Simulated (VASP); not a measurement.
A cell of PbO (litharge) near equilibrium:

```
CELL_PARAMETERS angstrom
      4.05666     0.00000     0.00000
      0.00000     4.05666     0.00000
      0.00000     0.00000     5.45208
ATOMIC_POSITIONS crystal
  Pb 0.50000 0.00000 0.78147
  Pb 0.00000 0.50000 0.21853
  O  0.50000 0.50000 0.00000
  O  0.00000 0.00000 0.00000
```

Method: PBE GGA, VASP's PBE PAW potentials (set 64) (plane waves; VASP).

Without a dispersion term in the relaxation, distances and binding between the weakly bound layers, chains or molecules are unreliable, and so is what depends on them. Unless said otherwise, spin-orbit coupling is left out, though it shifts the bands of the heavy elements here.

```json
[
 {"run": "as it is", "ΔE (meV/atom)": "0.0", "σxx": "0.04", "σyy": "0.04", "σzz": "0.07", "largest shear component, with its sign (GPa)": "0.00", "largest force (eV/Å)": "0.014", "gap (eV)": "1.68"},
 {"run": "after one change", "ΔE (meV/atom)": "7.9", "σxx": "2.53", "σyy": "2.45", "σzz": "0.47", "largest shear component, with its sign (GPa)": "0.00", "largest force (eV/Å)": "0.008", "gap (eV)": "1.49"}
]
```
Stress is in GPa, positive when the cell is compressed; gaps are those on the k-mesh, and 0.00 means metallic.

Problem. What was changed between the two runs?
A. atom 2 (Pb) moved by -0.050 Å along x
B. atom 3 (O) moved by 0.200 Å along x
C. uniaxial strain of -4.0 % along x with the ions relaxed
D. atom 2 (Pb) moved by 0.150 Å along x

Solution. C, uniaxial strain of -4.0 % along x with the ions relaxed

The compound is PbO in the litharge structure.
